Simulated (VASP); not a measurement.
# Al in VASP: further runs, part 2 of 2

VASP 6.6.1. The steps go on from the part before.

### Step 3. Single point, PBE

Input file INCAR:

```
ALGO = Normal
DIPOL = 0.5 0.5 0.500
EDIFF = 1E-6
ENCUT = 520
GGA = PE
IDIPOL = 3
ISIF = 2
ISMEAR = -1
LASPH = True
LCHARG = False
LDIPOL = True
LREAL = False
LWAVE = False
NBANDS = 12
NELM = 60
PREC = Accurate
SIGMA = 0.08
```

Input file KPOINTS:

```
k-points
0
Gamma
  14 14 1
```

Input file POSCAR:

```
Al
1.0
    2.8574853682      0.0000000000      0.0000000000
    0.0000000000      2.8574853682      0.0000000000
    0.0000000000      0.0000000000     20.0411000000
Al
3
Direct
    0.0000000000      0.0000000000      0.3957151183
    0.5000000000      0.5000000000      0.4999999941
    0.0000000000      0.0000000000      0.6042848875
```

Potentials or basis: VASP PAW PBE potentials, release 64 (Al).

Command:

```sh
cat potpaw_PBE.64/Al/POTCAR > POTCAR
mpirun -np 1 vasp_std > vasp.out
```

OUTCAR:

```text
EDIFF = 1E-6
   ENCUT = 520
   GGA = PE
   ISIF = 2
   ISMEAR = -1
   LASPH = True
   LREAL = False
   NELM = 60
   PREC = Accurate

 ion  position               nearest neighbor table
   1  0.000  0.000  0.396-   2 2.91   2 2.91   2 2.91   2 2.91
   2  0.500  0.500  0.500-   1 2.91   1 2.91   1 2.91   1 2.91   3 2.91   3 2.91   3 2.91   3 2.91

   3  0.000  0.000  0.604-   2 2.91   2 2.91   2 2.91   2 2.91

  LATTYP: Found a simple tetragonal cell.
 ALAT       =     2.8574853682
 C/A-ratio  =     7.0135442242

  Lattice vectors:

 A1 = (   2.8574853682,   0.0000000000,   0.0000000000)
 A2 = (   0.0000000000,   2.8574853682,   0.0000000000)
 A3 = (   0.0000000000,   0.0000000000,  20.0411000000)

Analysis of symmetry for initial positions (statically):
=====================================================================
 Subroutine PRICEL returns:
 Original cell was already a primitive cell.

 Routine SETGRP: Setting up the symmetry group for a
 simple tetragonal supercell.

 Subroutine GETGRP returns: Found 16 space group operations
 (whereof 16 operations were pure point group operations)
 out of a pool of 16 trial point group operations.

The static configuration has the point symmetry D_4h.

Analysis of symmetry for dynamics (positions and initial velocities):
=====================================================================
 Subroutine PRICEL returns:
 Original cell was already a primitive cell.

 Routine SETGRP: Setting up the symmetry group for a
 simple tetragonal supercell.

 Subroutine GETGRP returns: Found 16 space group operations
 (whereof 16 operations were pure point group operations)
 out of a pool of 16 trial point group operations.

The dynamic configuration has the point symmetry D_4h.

 Subroutine INISYM returns: Found 16 space group operations
 (whereof 16 operations are pure point group operations),
 and found     1 'primitive' translations

[... 137 lines left out ...]

 dipolmoment           0.000000      0.000000      0.000000 electrons x Angstroem

 Free energy of the ion-electron system (eV)
  ---------------------------------------------------
  ext. energy  EPLUGINS =         0.00000000
  ---------------------------------------------------
  free energy    TOTEN  =       -10.29728599 eV

  energy without entropy =      -10.27443356  energy(sigma->0) =      -10.28585978

 E-fermi :  -0.5958     XC(G=0):  -4.1140

 val. band max:       -0.6327689103   @ k =   0.5000   0.2143   0.0000
 cond. band min:      -0.5855180862   @ k =   0.5000   0.5000   0.0000
 fundamental gap:      0.0472508242
 Fermi energy:        -0.5957693753

 k-point     1 :       0.0000    0.0000    0.0000
  band No.  band energies     occupation
      1     -10.7123      2.00000
      2      -8.5926      2.00000
      3      -5.4033      2.00000
      4      -2.4131      2.00000
      5       1.3489      0.00000
      6       3.2511      0.00000
      7       3.7376      0.00000
      8       5.1251      0.00000
      9       5.3050      0.00000
     10       5.6413      0.00000
     11       5.9523      0.00000
     12       5.9523      0.00000
[... 331 lines left out ...]
 k-point    24 :       0.3571    0.2143    0.0000
  band No.  band energies     occupation
      1      -7.6137      2.00000
      2      -5.5278      2.00000
      3      -2.6811      2.00000
      4      -2.3778      2.00000
      5      -0.6906      1.53204
      6       0.5439      0.00000
      7       2.3877      0.00000
      8       2.4140      0.00000
      9       4.3984      0.00000
     10       4.4379      0.00000
     11       5.5182      0.00000
     12       6.3829      0.00000

 [... further k-points ...]

------------------------ aborting loop because EDIFF is reached ----------------------------------------

 vacuum level on the upper side and lower side of the slab       (xc-potential included)        -0.082        -0.082

  FORCE on cell =-STRESS in cart. coord.  units (eV):
  Direction    XX          YY          ZZ          XY          YZ          ZX
  --------------------------------------------------------------------------------------
  -------------------------------------------------------------------------------------
  Total       -2.0038376     -2.0038376     -0.0040809      0.0000000      0.0000000     -0.0000000
  in kB      -19.6193008    -19.6193008     -0.0399560      0.0000000      0.0000000     -0.0000000
  external PRESSURE =     -13.0928525 kB  Pullay stress =       0.0000000 kB

 VOLUME and BASIS-vectors are now :
 -----------------------------------------------------------------------------
  energy-cutoff  :      520.00
  volume of cell :      163.64
      direct lattice vectors                 reciprocal lattice vectors
     2.857485368  0.000000000  0.000000000     0.349958047  0.000000000  0.000000000
     0.000000000  2.857485368  0.000000000     0.000000000  0.349958047  0.000000000
     0.000000000  0.000000000 20.041100000     0.000000000  0.000000000  0.049897461

 POSITION                                       TOTAL-FORCE (eV/Angst)
 -----------------------------------------------------------------------------------
      0.00000      0.00000      7.93057         0.000000      0.000000      0.000574
      1.42874      1.42874     10.02055        -0.000000     -0.000000      0.000000
      0.00000      0.00000     12.11053        -0.000000      0.000000     -0.000574
 -----------------------------------------------------------------------------------
    total drift:                               -0.000000      0.000000      0.000000

  FREE ENERGIE OF THE ION-ELECTRON SYSTEM (eV)
  ---------------------------------------------------
  free  energy   TOTEN  =       -10.2972859898 eV

  energy  without entropy=      -10.2744335604  energy(sigma->0) =      -10.28585978

 vacuum level on the upper side and lower side of the slab         3.762         3.762
```

OSZICAR:

```text
N       E                     dE             d eps       ncg     rms          rms(c)
DAV:   1     0.188495740767E+02    0.18850E+02   -0.26821E+03   864   0.482E+02
DAV:   2    -0.964057395834E+01   -0.28490E+02   -0.27135E+02  1268   0.793E+01
DAV:   3    -0.106857926758E+02   -0.10452E+01   -0.10214E+01  1140   0.145E+01
[... 12 lines left out ...]
DAV:  16    -0.102972434326E+02   -0.87904E-04   -0.86672E-06   880   0.661E-03    0.344E-03
DAV:  17    -0.102972778854E+02   -0.34453E-04   -0.33868E-06   916   0.399E-03    0.578E-04
DAV:  18    -0.102972821066E+02   -0.42212E-05   -0.13256E-07   824   0.117E-03    0.552E-04
DAV:  19    -0.102972856008E+02   -0.34942E-05   -0.29062E-07   856   0.109E-03    0.878E-05
DAV:  20    -0.102972859898E+02   -0.38903E-06   -0.23562E-08   728   0.352E-04
   1 F= -.10297286E+02 E0= -.10285860E+02  d E =-.228524E-01
```

Run time: 2 min. Hardware: 1 thread of Intel Xeon 8259CL, shared host; peak memory 0.28 GiB.

What came out:

| Quantity | Value |
| --- | --- |
| Free energy | -10.2973 eV |
| Band gap on the k mesh | zero (an odd number of electrons rules out a gap without spin polarisation) |

Levels at points of the mesh, in eV from the Fermi level:
```csv
k point,band 2,band 3,band 4,band 5,band 6,band 7
"(0.00, 0.00, 0.00)",-8.00,-4.81,-1.82,1.94,3.85,4.33
"(0.50, 0.00, 0.00)",-5.61,-3.70,-3.50,-0.82,-0.04,1.94
"(0.50, 0.50, 0.00)",-1.96,-0.74,-0.39,0.01,0.01,1.47
```

### Step 4. Relaxation of the atoms, PBE

Input file INCAR:

```
PREC = Accurate
ENCUT = 520
EDIFF = 1E-6
ISMEAR = -1
SIGMA = 0.08
LREAL = False
LASPH = True
NELM = 100
ALGO = Normal
ISIF = 2
LWAVE = False
LCHARG = False
LDIPOL = True
IDIPOL = 3
DIPOL = 0.5 0.5 0.500
GGA = PE
IBRION = 2
NSW = 32
EDIFFG = -0.01
```

Input file KPOINTS:

```
regular mesh
0
Gamma
  14 14 1
```

POSCAR is that of step 3.

Command:

```sh
cat potpaw_PBE.64/Al/POTCAR > POTCAR
mpirun -np 1 vasp_std > vasp.out
```

It took 93 s on 1 thread of Intel Xeon 8259CL, shared host; peak memory 0.27 GiB.

The run converged. Its results:

| Property | Result |
| --- | --- |
| Free energy | -10.2973 eV |
| Band gap on the k mesh | zero (an odd number of electrons rules out a gap without spin polarisation) |

Final structure:
```
CELL_PARAMETERS angstrom
2.85749 0.00000 0.00000
0.00000 2.85749 0.00000
0.00000 0.00000 20.04110
ATOMIC_POSITIONS crystal
Al 0.00000 0.00000 0.39572
Al 0.50000 0.50000 0.50000
Al 0.00000 0.00000 0.60428
```

Levels at points of the mesh, in eV from the Fermi level:
| k point | band 1 | band 2 | band 3 | band 4 | band 5 | band 6 | band 7 | band 8 |
| --- | --- | --- | --- | --- | --- | --- | --- | --- |
| (0.00, 0.00, 0.00) | -10.12 | -8.00 | -4.81 | -1.82 | 1.94 | 3.85 | 4.34 | 5.71 |
| (0.50, 0.00, 0.00) | -5.73 | -5.61 | -3.70 | -3.50 | -0.82 | -0.04 | 1.94 | 3.07 |
| (0.50, 0.50, 0.00) | -1.96 | -1.96 | -0.74 | -0.39 | 0.01 | 0.01 | 1.47 | 1.56 |

Caveat: the relaxation stopped at its first step, so nothing moved.

### Step 5. Overview

| task | cell | gap on the mesh (eV) |
| --- | --- | --- |
| single point | as given, atomic positions A | none |
| single point | as given, atomic positions B | none |
| relaxation of the atoms | atoms relaxed, atomic positions B | none |

Alike in all rows: level PBE; potentials or basis VASP PAW PBE potentials, release 64 (Al); no spin polarisation; k mesh 14 × 14 × 1; cutoff (eV) 520; smearing fermi-dirac 0.08 eV.

Caveats: the relaxation stopped at its first step, so nothing moved (at least some runs).

Total energies depend on the potentials used, so only differences within one code and one set of settings carry meaning.
